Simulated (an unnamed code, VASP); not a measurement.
# Ta36N (N/Ta(110)): VASP beside the unnamed code

Aim: how closely do two programs agree when they are given the same cell, functional and k mesh? Of the first pair: The structure shown is the start of the unnamed-code relaxation below; VASP solves that cell, so the two are compared at the walk's first step.

Calculated with the unnamed code; plane waves, with VASP 6.6.1 beside it; PBE.

## 1. Set-up

The cell holds 37 atoms: 36 Ta and 1 N. Its edges and angles: a = 8.600 Å, b = 8.600 Å, c = 26.838 Å, α = 90.0°, β = 90.0°, γ = 70.5°. Vacuum lies along c.

## 2. The unnamed code: relaxation, PBE

The unnamed code runs on its PAW soft_1 files.

The two programs are compared at the cell with which this relaxation starts, whose forces are those of its first step.

input.yaml reads:

```yaml
crystal:
  lattice:
    - [7.0215703371, -4.965, 0.0]
    - [7.0215703371, 4.965, 0.0]
    - [0.0, 0.0, 26.837982771]
  atoms:
    - { symbol: Ta, position: [0.0, 0.0, 0.335345621] }
    - { symbol: Ta, position: [0.1666666667, 0.1666666667, 0.4225549865] }
    - { symbol: Ta, position: [0.0, 0.0, 0.5098653749] }
    - { symbol: Ta, position: [0.1666666667, 0.1666666667, 0.5936754518] }
    - { symbol: Ta, position: [0.0, 0.3333333333, 0.335345621] }
    - { symbol: Ta, position: [0.1666666667, 0.5, 0.4225549865] }
    - { symbol: Ta, position: [0.0, 0.3333333333, 0.5098653749] }
    - { symbol: Ta, position: [0.1666666667, 0.5, 0.5936754518] }
    - { symbol: Ta, position: [0.0, 0.6666666667, 0.335345621] }
    - { symbol: Ta, position: [0.1666666667, 0.8333333333, 0.4225549865] }
    - { symbol: Ta, position: [0.0, 0.6666666667, 0.5098653749] }
    - { symbol: Ta, position: [0.1666666667, 0.8333333333, 0.5936754518] }
    - { symbol: Ta, position: [0.3333333333, 0.0, 0.335345621] }
    - { symbol: Ta, position: [0.5, 0.1666666667, 0.4225549865] }
    - { symbol: Ta, position: [0.3333333333, 0.0, 0.5098653749] }
    - { symbol: Ta, position: [0.5, 0.1666666667, 0.5936754518] }
    - { symbol: Ta, position: [0.3333333333, 0.3333333333, 0.335345621] }
    - { symbol: Ta, position: [0.5, 0.5, 0.4225549865] }
    - { symbol: Ta, position: [0.3333333333, 0.3333333333, 0.5098653749] }
    - { symbol: Ta, position: [0.5, 0.5, 0.5936754518] }
    - { symbol: Ta, position: [0.3333333333, 0.6666666667, 0.335345621] }
    - { symbol: Ta, position: [0.5, 0.8333333333, 0.4225549865] }
    - { symbol: Ta, position: [0.3333333333, 0.6666666667, 0.5098653749] }
    - { symbol: Ta, position: [0.5, 0.8333333333, 0.5936754518] }
    - { symbol: Ta, position: [0.6666666667, 0.0, 0.335345621] }
    - { symbol: Ta, position: [0.8333333333, 0.1666666667, 0.4225549865] }
    - { symbol: Ta, position: [0.6666666667, 0.0, 0.5098653749] }
    - { symbol: Ta, position: [0.8333333333, 0.1666666667, 0.5936754518] }
    - { symbol: Ta, position: [0.6666666667, 0.3333333333, 0.335345621] }
    - { symbol: Ta, position: [0.8333333333, 0.5, 0.4225549865] }
    - { symbol: Ta, position: [0.6666666667, 0.3333333333, 0.5098653749] }
    - { symbol: Ta, position: [0.8333333333, 0.5, 0.5936754518] }
    - { symbol: Ta, position: [0.6666666667, 0.6666666667, 0.335345621] }
    - { symbol: Ta, position: [0.8333333333, 0.8333333333, 0.4225549865] }
    - { symbol: Ta, position: [0.6666666667, 0.6666666667, 0.5098653749] }
    - { symbol: Ta, position: [0.8333333333, 0.8333333333, 0.5936754518] }
    - { symbol: "N", position: [0.28, 0.28, 0.664654379] }
kpoints:
  mp_grid: { grid: [4, 4, 1] }
hamiltonian:
  xc: pbe
  pseudopotentials: { kind: paw, paw: { folder: soft_1 } }
scf:
  occupations: { method: fermi_dirac, width: 0.1 }
  convergence: { dr2_threshold: 1.0e-08 }
efield:
  axis: 3
  dipole_correction: true
  ramp_position: 0.97
  ramp_width: 0.06
relax:
  f_tol: 0.02
  max_steps: 60
  constraints:
    - { sites: [0, 1, 4, 5, 8, 9, 12, 13, 16, 17, 20, 21, 24, 25, 28, 29, 32, 33] }
output:
  write_potential: true
  write_density: true
  volumetric_format: npy
```

Started as:

```bash
dft run input.yaml --threads 4 --pin off --max-ram 16384MiB --backend cpu --events-out ev --progress --plain --runs-dir out
```

Numbers of over 12 decimals in the logs are rounded to 6 here.

Log:

```text
Engine: dft, aarch64-unknown-linux-gnu
Pseudopotentials: kind: paw
Pseudopotential: Ta, paw, valence charge 13, recommended cutoff 420 eV (normal), soft_1/Ta.paw
Pseudopotential: N, paw, valence charge 5, recommended cutoff 420 eV (normal), soft_1/N.paw
Functional definition: PBE
  parameter kappa = 0.804
  parameter beta = 0.066725
  exchange = pbe_x(kappa = kappa, mu = beta*pi^2/3)
  correlation = pbe_c(beta = beta)
Crystal: 37 atoms, lattice volume = 1871.257 Å³
Basis set: ecut = 420 eV, 36631 PW (Γ), exchange–correlation on 120×120×360 points (8 copies of the dense FFT grid, shifted against one another)
Bands: 284, of which v1, the nominal top of the filled ones, is band 237 counted from 1 (236 counted from 0)
Symmetry: 2 space group operations
Space group: Cm (ITA 8), of the structure as read, at distance tolerance 1.2e-4 Å
k-points: 7 of 16 (time reversal used)
Non-local potential: Ta, projectors of the file, l = 0: 3, l = 1: 2, l = 2: 2, l = 3: 1
Non-local potential: N, projectors of the file, l = 0: 2, l = 1: 2, l = 2: 1
PAW form: soft (Blöchl's): semilocal exchange-correlation on the pseudo side does not see the compensation charge
PAW one-centre angular grid: Ta, 590 points (default); XC on 64 Gauss nodes
PAW one-centre angular grid: N, 110 points (default); XC on 64 Gauss nodes
Initial density: superposition of atomic densities (neutral atoms: chi_scale 0, normalization atom)
Initial wavefunctions: pseudopotential atomic-orbital guess
Functional: x = pbe(κ = 0.804, μ = 0.219515), c = pbe(β = 0.066725)
SCF iter   1: F=—  HF=-357984.363103 eV  |F-HF|=—  |Δ(HF+E_count)|=         —  Δρ=4.20e-2  dr2=3.69e2  ethr=3.10e-3  p=-0.000 e·Å  D=-1.51e-8 V/Å  ΔV_dip=0.00 eV  dr2_dipole=1.10e1  V_vac-E_F(+/−)=7.41/7.41 eV  ⟨swp⟩=12.0  Hψ=10722  notcnv=0
efield: sawtooth ramp at fractional position 0.9700 (set: `efield.ramp_position`, or a place that a band, a saddle search or an elastic batch's reference lends), width 0.0600; the density the first Hamiltonian is built on has a dipole p = -0.000 e·Å; the dipole correction subtracts the counter field D = -1.51e-8 V/Å, which shifts the + side's vacuum level by +0.00 eV against the − side's; the planar-averaged density in the ramp window peaks in size at 1.1e-6 e/Å³
preconditioner: auto → LDOS  [metal: Δε(μ)=0.009 eV  Ē_g=4.281 eV  σ=0.100 eV  W_gap=0.02  n_scr=312 (ndim 8)  ℏωp=11.7 eV  f_vac=0.568  D(μ)=35.21/eV (n_scr^D=200)  β→1.0]
SCF iter   2: F=—  HF=-357966.004244 eV  |F-HF|=—  |Δ(HF+E_count)|=    1.84e1  Δρ=3.18e-2  dr2=1.51e2  ethr=3.10e-3  p=-0.394 e·Å  D=-3.81e-2 V/Å  ΔV_dip=1.02 eV  dr2_dipole=6.08e0  V_vac-E_F(+/−)=4.84/3.82 eV  ⟨swp⟩=10.3  Hψ=7274  notcnv=0  defer=3
SCF iter   3: F=—  HF=-357959.294542 eV  |F-HF|=—  |Δ(HF+E_count)|=    6.71e0  Δρ=5.35e-3  dr2=4.87e0  ethr=3.10e-3  p=-0.192 e·Å  D=-1.85e-2 V/Å  ΔV_dip=0.50 eV  dr2_dipole=2.21e-2  V_vac-E_F(+/−)=5.74/5.24 eV  ⟨swp⟩=7.1  Hψ=5509  notcnv=0  defer=7
SCF iter   4: F=—  HF=-357959.079635 eV  |F-HF|=—  |Δ(HF+E_count)|=   2.15e-1  Δρ=1.53e-3  dr2=1.21e-1  ethr=1.03e-3  p=-0.208 e·Å  D=-2.01e-2 V/Å  ΔV_dip=0.54 eV  dr2_dipole=1.13e-2  V_vac-E_F(+/−)=5.43/4.89 eV  ⟨swp⟩=3.4  Hψ=2926  notcnv=0  defer=4
SCF iter   5: F=—  HF=-357959.076193 eV  |F-HF|=—  |Δ(HF+E_count)|=   3.44e-3  Δρ=6.77e-4  dr2=3.63e-2  ethr=2.56e-5  p=-0.202 e·Å  D=-1.95e-2 V/Å  ΔV_dip=0.52 eV  dr2_dipole=1.14e-3  V_vac-E_F(+/−)=5.36/4.84 eV  ⟨swp⟩=2.0  Hψ=2732  notcnv=0  defer=3
SCF iter   6: F=—  HF=-357959.076773 eV  |F-HF|=—  |Δ(HF+E_count)|=   5.80e-4  Δρ=2.35e-4  dr2=2.72e-3  ethr=7.68e-6  p=-0.197 e·Å  D=-1.90e-2 V/Å  ΔV_dip=0.51 eV  dr2_dipole=6.07e-6  V_vac-E_F(+/−)=5.33/4.82 eV  ⟨swp⟩=2.0  Hψ=2656  notcnv=0  defer=3
SCF iter   7: F=—  HF=-357959.076628 eV  |F-HF|=—  |Δ(HF+E_count)|=   1.45e-4  Δρ=7.60e-5  dr2=2.42e-4  ethr=5.75e-7  p=-0.196 e·Å  D=-1.90e-2 V/Å  ΔV_dip=0.51 eV  dr2_dipole=1.48e-5  V_vac-E_F(+/−)=5.32/4.81 eV  ⟨swp⟩=3.1  Hψ=3700  notcnv=0  defer=3
SCF iter   8: F=—  HF=-357959.076704 eV  |F-HF|=—  |Δ(HF+E_count)|=   7.62e-5  Δρ=2.27e-5  dr2=1.91e-5  ethr=5.12e-8  p=-0.196 e·Å  D=-1.89e-2 V/Å  ΔV_dip=0.51 eV  dr2_dipole=1.21e-6  V_vac-E_F(+/−)=5.31/4.81 eV  ⟨swp⟩=2.6  Hψ=3398  notcnv=0  defer=3
SCF iter   9: F=—  HF=-357959.076035 eV  |F-HF|=—  |Δ(HF+E_count)|=   6.69e-4  Δρ=6.56e-6  dr2=1.13e-6  ethr=4.04e-9  p=-0.196 e·Å  D=-1.89e-2 V/Å  ΔV_dip=0.51 eV  dr2_dipole=4.78e-8  V_vac-E_F(+/−)=5.31/4.80 eV  ⟨swp⟩=2.4  Hψ=3128  notcnv=0  defer=3
SCF iter  10: F=—  HF=-357959.076037 eV  |F-HF|=—  |Δ(HF+E_count)|=   1.59e-6  Δρ=2.16e-6  dr2=9.96e-8  ethr=2.39e-10  p=-0.196 e·Å  D=-1.89e-2 V/Å  ΔV_dip=0.51 eV  dr2_dipole=1.56e-12  V_vac-E_F(+/−)=5.31/4.80 eV  ⟨swp⟩=2.9  Hψ=3953  notcnv=0  defer=3
[...]
k-point 2: bands = [... 233 lower, 3.4094, 3.4621, 3.4922, 3.5228, 3.5687, 3.5840, 3.6469, 3.6861, ... 43 higher]
  k-point 6: bands = [... 233 lower, 3.3817, 3.4136, 3.4346, 3.5203, 3.5573, 3.5968, 3.6288, 3.6385, ... 43 higher]
--- Relaxed structure (8 steps of the walk, 8 accepted, 0 SCFs on fresh bases) ---
  F+E_penalty+E_count = -357962.79034401 eV   max|allowed force component| = 1.409e-2 eV/Å
  atoms:
    - { symbol: Ta, position: [0.0, 0.0, 0.335346] }
    - { symbol: Ta, position: [0.1666666667, 0.1666666667, 0.422555] }
    - { symbol: Ta, position: [-0.00106349, -0.00106349, 0.511078] }
    - { symbol: Ta, position: [0.150877, 0.150877, 0.598738] }
    - { symbol: Ta, position: [2.7755575615628914e-17, 0.333333, 0.335346] }
    - { symbol: Ta, position: [0.1666666667, 0.5, 0.422555] }
    - { symbol: Ta, position: [0.000808384, 0.331144, 0.510893] }
    - { symbol: Ta, position: [0.167876, 0.490737, 0.596248] }
    - { symbol: Ta, position: [5.551115123125783e-17, 0.666667, 0.335346] }
    - { symbol: Ta, position: [0.166667, 0.833333, 0.422555] }
    - { symbol: Ta, position: [-0.00180484, 0.667766, 0.509467] }
    - { symbol: Ta, position: [0.166604, 0.821289, 0.595240] }
    - { symbol: Ta, position: [0.333333, 2.7755575615628914e-17, 0.335346] }
    - { symbol: Ta, position: [0.5, 0.1666666667, 0.422555] }
    - { symbol: Ta, position: [0.331144, 0.000808384, 0.510893] }
    - { symbol: Ta, position: [0.490737, 0.167876, 0.596248] }
    - { symbol: Ta, position: [0.3333333333, 0.3333333333, 0.335346] }
    - { symbol: Ta, position: [0.5, 0.5, 0.422555] }
    - { symbol: Ta, position: [0.333083, 0.333083, 0.508415] }
    - { symbol: Ta, position: [0.505183, 0.505183, 0.593246] }
    - { symbol: Ta, position: [0.333333, 0.6666666667, 0.335346] }
    - { symbol: Ta, position: [0.5, 0.833333, 0.422555] }
    - { symbol: Ta, position: [0.332950, 0.665775, 0.509964] }
    - { symbol: Ta, position: [0.500538, 0.831059, 0.593040] }
[...]
- { symbol: Ta, position: [0.6666666667, 0.333333, 0.335346] }
    - { symbol: Ta, position: [0.833333, 0.5, 0.422555] }
    - { symbol: Ta, position: [0.665775, 0.332950, 0.509964] }
    - { symbol: Ta, position: [0.831059, 0.500538, 0.593040] }
    - { symbol: Ta, position: [0.6666666667, 0.6666666667, 0.335346] }
    - { symbol: Ta, position: [0.8333333333, 0.8333333333, 0.422555] }
    - { symbol: Ta, position: [0.666411, 0.666411, 0.509238] }
    - { symbol: Ta, position: [0.832765, 0.832765, 0.593903] }
    - { symbol: N, position: [0.279403, 0.279403, 0.632664] }
```

Wall time 23 min (4 threads of Arm Neoverse V1, shared host); peak memory 9.4 GiB.

## 3. VASP: single point, PBE, start cell, pair 1

The same cell, functional, mesh and smearing now go to VASP, with its own data sets.

Lines of VASP's logs that name or quote its potential files are left out.

INCAR reads:

```
SYSTEM = Ta36N
PREC = Accurate
ENCUT = 520
EDIFF = 1E-06
NELM = 120
ISMEAR = -1
SIGMA = 0.1
LREAL = Auto
ALGO = Normal
GGA = PE
NBANDS = 232
LASPH = .TRUE.
LORBIT = 11
LWAVE = .FALSE.
LCHARG = .FALSE.
ISIF = 2
LDIPOL = .TRUE.
IDIPOL = 3
DIPOL = 0.5 0.5 0.471
LVHAR = .TRUE.
GGA_COMPAT = .FALSE.
NELMDL = -8
KPAR = 4
```

POSCAR reads:

```
Ta36N
1.0
    7.0215703371     -4.9650000000      0.0000000000
    7.0215703371      4.9650000000      0.0000000000
    0.0000000000      0.0000000000     26.8379827710
Ta N
36 1
Direct
    0.0000000000      0.0000000000      0.3353456210
    0.1666666349      0.1666666349      0.4225549698
    0.0000000000      0.0000000000      0.5098653694
    0.1666666349      0.1666666349      0.5936754687
    0.9999999683      0.3333333016      0.3353456210
    0.1666666744      0.5000000077      0.4225549698
    0.9999999683      0.3333333016      0.5098653694
    0.1666666744      0.5000000077      0.5936754687
    0.0000000077      0.6666666744      0.3353456210
    0.1666666427      0.8333333093      0.4225549698
    0.0000000077      0.6666666744      0.5098653694
    0.1666666427      0.8333333093      0.5936754687
    0.3333333016      0.9999999683      0.3353456210
    0.5000000077      0.1666666744      0.4225549698
    0.3333333016      0.9999999683      0.5098653694
    0.5000000077      0.1666666744      0.5936754687
    0.3333333411      0.3333333411      0.3353456210
    0.4999999760      0.4999999760      0.4225549698
    0.3333333411      0.3333333411      0.5098653694
    0.4999999760      0.4999999760      0.5936754687
    0.3333333093      0.6666666427      0.3353456210
    0.5000000155      0.8333333488      0.4225549698
    0.3333333093      0.6666666427      0.5098653694
    0.5000000155      0.8333333488      0.5936754687
    0.6666666744      0.0000000077      0.3353456210
    0.8333333093      0.1666666427      0.4225549698
    0.6666666744      0.0000000077      0.5098653694
    0.8333333093      0.1666666427      0.5936754687
    0.6666666427      0.3333333093      0.3353456210
    0.8333333488      0.5000000155      0.4225549698
    0.6666666427      0.3333333093      0.5098653694
    0.8333333488      0.5000000155      0.5936754687
    0.6666666821      0.6666666821      0.3353456210
    0.8333333171      0.8333333171      0.4225549698
    0.6666666821      0.6666666821      0.5098653694
    0.8333333171      0.8333333171      0.5936754687
    0.2799999723      0.2799999723      0.6646543875
```

KPOINTS reads:

```
Automatic mesh
0
Gamma
4 4 1
0 0 0
```

PAW data sets: Ta_pv and N (PBE family, release 64).

Started as:

```bash
mpirun -np 4 vasp_std
```

Log:

```text
[banner, memory and clock lines left out]
running    4 mpi-ranks, on    1 nodes
[...]
LDA part: xc-table for (Slater+PW92), standard interpolation
 POSCAR, INCAR and KPOINTS ok, starting setup
[...]
entering main loop
       N       E                     dE             d eps       ncg     rms          rms(c)
DAV:   1     0.359467431886E+04    0.35947E+04   -0.22294E+05  4168   0.151E+03
DAV:   2    -0.230688212284E+03   -0.38254E+04   -0.37583E+04  3688   0.403E+02
DAV:   3    -0.434730876049E+03   -0.20404E+03   -0.19249E+03  4184   0.749E+01
DAV:   4    -0.446823674164E+03   -0.12093E+02   -0.11581E+02  4272   0.147E+01
[...]
DAV:  41    -0.412420508899E+03   -0.13806E-05   -0.42182E-08  1816   0.320E-04    0.146E-04
DAV:  42    -0.412420510565E+03   -0.16665E-05   -0.51063E-08  1864   0.304E-04    0.174E-04
DAV:  43    -0.412420511070E+03   -0.50460E-06   -0.18545E-08  1816   0.195E-04
   1 F= -.41242051E+03 E0= -.41157694E+03  d E =-.168715E+01
```

From OUTCAR (step 3):

```text
  Total      -24.5004230    -23.4348813    -17.0566403      0.0000000      0.0000000     -0.5690149
  in kB      -20.9773583    -20.0650373    -14.6039623      0.0000000      0.0000000     -0.4871928
  external PRESSURE =     -18.5487860 kB  Pullay stress =       0.0000000 kB

 POSITION                                       TOTAL-FORCE (eV/Angst)
 -----------------------------------------------------------------------------------
      0.00000      0.00000      9.00000         0.013039      0.000000      0.393116
      2.34052      0.00000     11.34052         0.010652      0.000000     -0.450791
      0.00000      0.00000     13.68376         0.081570      0.000000      0.058142
      2.34052      0.00000     15.93305         0.930762      0.000000      2.488847
      9.36209     -3.31000      9.00000         0.002040     -0.026016      0.420949
      4.68105      1.65500     11.34052        -0.002370      0.018387     -0.455813
      9.36209     -3.31000     13.68376        -0.080220      0.160934     -0.202154
      4.68105      1.65500     15.93305        -0.307980     -0.932663      1.992309
      4.68105      3.31000      9.00000        -0.007265      0.011439      0.417991
      7.02157      3.31000     11.34052        -0.004669      0.002556     -0.450533
      4.68105      3.31000     13.68376         0.030637      0.117665     -0.150600
      7.02157      3.31000     15.93305        -0.168278      0.070058     -0.019592
      9.36209      3.31000      9.00000         0.002040      0.026016      0.420949
      4.68105     -1.65500     11.34052        -0.002370     -0.018387     -0.455813
[...]
-----------------------------------------------------------------------------------
    total drift:                               -0.000636      0.000000      0.001181

  FREE ENERGIE OF THE ION-ELECTRON SYSTEM (eV)
  ---------------------------------------------------
  free  energy   TOTEN  =      -412.4205110697 eV

  energy  without entropy=     -410.7333609962  energy(sigma->0) =     -411.57693603

[... 2 further parts left out ...]
[key lines of the parts left out:]
E-fermi :  -1.1808
```

## 4. Side by side

Known differences besides the potentials themselves: the data sets hold 473 valence electrons in the unnamed code (on its PAW soft_1 files) and 401 in VASP; the cutoff is 420 eV in the unnamed code and 520 eV in VASP (PREC = Accurate, projectors in real space). Total energies have different zeros and are not compared.

Forces on 7 of the 37 atoms, those with the largest forces and the largest differences (eV/Å; atoms numbered as in POSCAR):

| atom | unnamed code x, y, z | VASP x, y, z |
| --- | --- | --- |
| Ta4 | 0.941, 0.000, 2.493 | 0.931, 0.000, 2.489 |
| Ta8 | -0.310, -0.938, 1.992 | -0.308, -0.933, 1.992 |
| Ta14 | -0.001, -0.019, -0.449 | -0.002, -0.018, -0.456 |
| Ta16 | -0.310, 0.938, 1.992 | -0.308, 0.933, 1.992 |
| Ta18 | -0.018, 0.000, -0.468 | -0.018, 0.000, -0.475 |
| Ta34 | 0.010, 0.000, -0.454 | 0.011, 0.000, -0.461 |
| N37 | -0.076, 0.000, -5.356 | -0.074, 0.000, -5.338 |

The forces differ by 3.4 meV/Å r.m.s., which is 0.5 % of the r.m.s. force of 0.666 eV/Å (both taken over all components). Where the cell holds vacuum, a pressure given here is an average over it and none of the material.

## 5. The unnamed code: relaxation, PBE

This run makes the geometry at which the two programs are then compared.

The structure compared here is the end of the unnamed-code relaxation.

This is the run of step 2 again, met here at its other cell.

[end of part 1 of 2]

[Lines on the potential files, build, host, timing and source positions are cut from VASP's logs without a mark.]

[Logs are printed without paths, hosts, clocks, repeated set-up lines and the standing remarks that a program may print on its own settings, such as how far it seeks lower states.]

[Hosts, paths, dates, database ids (printed as entryN), source tags and the programs' standing remarks are cut or masked in the printed files.]

[VASP runs that did not converge can be left out without a line of their own.]
